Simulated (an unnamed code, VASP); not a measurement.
## GeP4: VASP beside the unnamed code

```
Ge P
1.0
     3.62720   -3.80882    0.00000
     3.62720    3.80882    0.00000
     0.00000    0.00000    3.25712
Ge P
1 4
Cartesian
  0.0000 0.0000 0.0000
  3.6272 -2.3660 1.6286
  3.6272 2.3660 1.6286
  2.0690 0.0000 0.0000
  5.1855 0.0000 0.0000
```

Change from the starting cell: species swapped into the OsCl4 type (Cmmm, No. 65).

Alike in both runs: task single point; functional PBE; k mesh 4 × 4 × 6; occupations gaussian, width 0.1 eV; no spin polarisation.

|  | VASP | unnamed code |
| --- | --- | --- |
| version | VASP 6.6.1 | unnamed code |
| potentials or method | VASP PAW PBE potentials, release 64 (Ge_d, P) | scalar-relativistic, plane waves, PAW |
| plane-wave cutoff (eV) | 520 | 420 |
| valence electrons in the cell | 34 | 34 |

|  | VASP | unnamed code | unnamed code less VASP |
| --- | --- | --- | --- |
| gap on the k mesh at the Fermi level (eV) | none | none | - |
| pressure (GPa) | 24.1 | 24.4 | +0.26 |
| largest component of the traceless stress (GPa) | 8.30 | 8.51 | +0.207 |
| rms of the force components (eV/Å) | 2.577 | 2.609 | +0.0312 |

Atom by atom the forces differ by 0.033 eV/Å (rms over components). A gap of «none» marks a metal or a gap that the smearing closes.

Caveats: so large a pressure means that the cell lies far from this level's equilibrium, or that cutoff or potentials fall short (VASP); forces of over 1 eV/Å show positions far from the minimum, so gaps and moduli don't describe the material at rest.

Run times:

|  | VASP | unnamed code |
| --- | --- | --- |
| wall time | not given | 3.1 s |
| run on | 1 core | 1 thread |
| processor | Intel Xeon Platinum 8259CL (Skylake/Cascade Lake) | Arm Neoverse V2 |
| launch command | `mpirun -np 1 vasp_std > vasp.out` | `dft run input.yaml --threads 1 --pin off --max-ram 2560MiB --backend cpu --events-out ev --progress --plain --runs-dir out` |

Each run was timed once on a shared host, so it is rough. A time includes anything else that the run computed. The unnamed code was a development build.
